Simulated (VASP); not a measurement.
Data:

```yaml
crystal:
  lattice:
    - [4.80128, 0.00000, 0.00000]
    - [0.00000, 4.80128, 0.00000]
    - [0.00000, 0.00000, 3.18723]
  atoms:
    - { symbol: Zn, position: [0.00000, 0.00000, 0.00000] }
    - { symbol: Zn, position: [0.50000, 0.50000, 0.50000] }
    - { symbol: F, position: [0.30417, 0.30417, 0.00000] }
    - { symbol: F, position: [0.80417, 0.19583, 0.50000] }
    - { symbol: F, position: [0.19583, 0.80417, 0.50000] }
    - { symbol: F, position: [0.69583, 0.69583, 0.00000] }
```

All values below come from PBE GGA, VASP's PBE PAW potentials (set 64) (plane waves; VASP). Numerical set-up: 520 eV cut-off, 5×5×7 Γ-centred mesh, Gaussian smearing of 0.010 eV, potentials Zn F.

Task: Give the electronic dielectric tensor ε∞ (DFPT, local fields included).

Result: 
```
2.50  0.00  0.00
0.00  2.50  0.00
0.00  0.00  2.60
```

Task: Give the Born effective charges.

Result: 
| atom | Z*xx | Z*yy | Z*zz | mean |
|---|---|---|---|---|
| Zn1 | 2.24 | 2.24 | 2.43 | 2.30 |
| Zn2 | 2.24 | 2.24 | 2.43 | 2.30 |
| F3 | -1.12 | -1.12 | -1.21 | -1.15 |
| F4 | -1.12 | -1.12 | -1.21 | -1.15 |
| F5 | -1.12 | -1.12 | -1.21 | -1.15 |
| F6 | -1.12 | -1.12 | -1.21 | -1.15 |

Task: And the static tensor with the ions free?

Result: 
```
8.67  0.00  0.00
0.00  8.67  0.00
0.00  0.00  6.79
```

Task: Which frequencies do the optical Γ-point modes have (no LO-TO splitting)?

Result: 70, 117, 161 (×2), 226 (×2), 231 (×2), 237, 279, 312, 336, 353 (×2), 482 cm⁻¹.

The compound is ZnF2 in the rutile structure. It was relaxed first, which changed the volume by +6 %.
